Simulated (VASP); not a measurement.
Calculation: PBEsol GGA, VASP's PBE PAW potentials (set 64) (plane waves; VASP).

Gaps are without spin-orbit coupling.

```yaml
volume_per_atom: 5.87 Å^3/atom
band gap (over mesh and band path): 4.28 eV
smallest direct gap (over mesh and band path): 8.79 eV
hill_bulk_modulus: 388 GPa
hill_shear_modulus: 389 GPa
```

Which relaxed crystal gives these values?
A. InSe, P-6m2 (187)
B. MgSe, Fm-3m (225)
C. AlN, Fm-3m (225)
D. BN, F-43m (216)

D, BN, F-43m (216)
